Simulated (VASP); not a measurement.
# BH₃: convergence, anharmonic free energy of a molecule in internal coordinates

BH₃, molecule in box, 4 atoms in the cell. PBE, thermodynamic integration from a harmonic reference in internal coordinates; PAW potentials B, H (PBE set). VASP 6.6.1.

Wanted: anharmonic free energy within 3 meV a molecule.

Temperature (K): 300; Forces: trained on the fly.

POSCAR:
```
BH3
   1.00000000000000
     8.0000000000000000    0.0000000000000000    0.0000000000000000
     0.0000000000000000    8.0000000000000000    0.0000000000000000
     0.0000000000000000    0.0000000000000000    7.5000000000000000
  B               H
     1     3
Direct
     0.3089809900285141    0.5008030442761614    0.3400100393989785
     0.3141761710062057    0.6385334036305397    0.2766063526885386
     0.4070364894781502    0.3962604074207606    0.2923142455258791
     0.2051943615456653    0.4674403654093960    0.4500629488901259
```

The series start from Coupling points: 3; Time per coupling point (ps): 10. Each series keeps the choices made before it, and each single choice may use up half of a tolerance.

## Coupling points

| Coupling points | Anharmonic free energy (meV a molecule) | Time (s) |
|---|---|---|
| 1 | 8.3 | 2.8 |
| 3 | 7.3 | 8.1 |
| 5 | 8.2 | 14 |
| 8 (reference) | 8.3 | 25 |

## Time per coupling point (ps)

| Time per coupling point (ps) | Anharmonic free energy (meV a molecule) | Time (s) |
|---|---|---|
| 1 | 5.5 | 0.8 |
| 3 | 7.6 | 1.3 |
| 10 | 8.3 | 2.8 |
| 40 | 8.1 | 11 |
| 150 (reference) | 8.2 | 38 |

## Question

The rows run from the loosest to the tightest. For each series: choose the loosest value from which every tighter one stays within half of the tolerance.

## Answer

- Coupling points: 1
- Time per coupling point (ps): 3

## All choices together

| Input | Anharmonic free energy (meV a molecule) | Time (s) |
|---|---|---|
| chosen settings | 7.6 | 1.3 |
| reference settings throughout | 8.1 | 454 |

The tolerance is met.

## The input

INCAR:
```
PREC = Normal ; ENCUT = 320
ISYM = 0 ; ISMEAR = 0
SIGMA = 0.05 ; LWAVE = False
LCHARG = False ; ML_LMLFF = True
ML_MODE = run ; NWRITE = 0
IBRION = 0 ; ISIF = 2
TEBEG = 300 ; POTIM = 0.7
RANDOM_SEED = 584647 0 0 ; MDALGO = 1
ANDERSEN_PROB = 0.014 ; TILAMBDA = 0.5
NSW = 4290 ; ML_OUTBLOCK = 10
```

KPOINTS:
```
k-points
0
Gamma
  1 1 1
```

ICONST:
```
R 1 2 3
R 1 3 3
R 1 4 3
A 2 1 3 3
A 2 1 4 3
A 3 1 4 3
T 2 3 4 1 3
```

Commands:
```
cat potpaw_PBE.64/B/POTCAR potpaw_PBE.64/H/POTCAR > POTCAR
cp ../ML_FF ML_FF
cp ../HESSEMAT HESSEMAT
cp ../POSCAR.min POSCAR
mpirun -np 4 vasp_gam > vasp.out
```

Limits: ML_FF is the force field of an earlier training run on this subject; POSCAR.min is its relaxed minimum; HESSEMAT holds the Hessian at that minimum; the nuclei move classically; forces come from a force field fitted to DFT on this subject alone; its refit also fitted the stress of the vacuum, which makes it less exact (ML_WTSIF should be tiny there).

The chosen input took VASP 6.6.1 1.3 s on 4 cores (Intel Xeon 6975P-C (Granite Rapids)), a shared host.
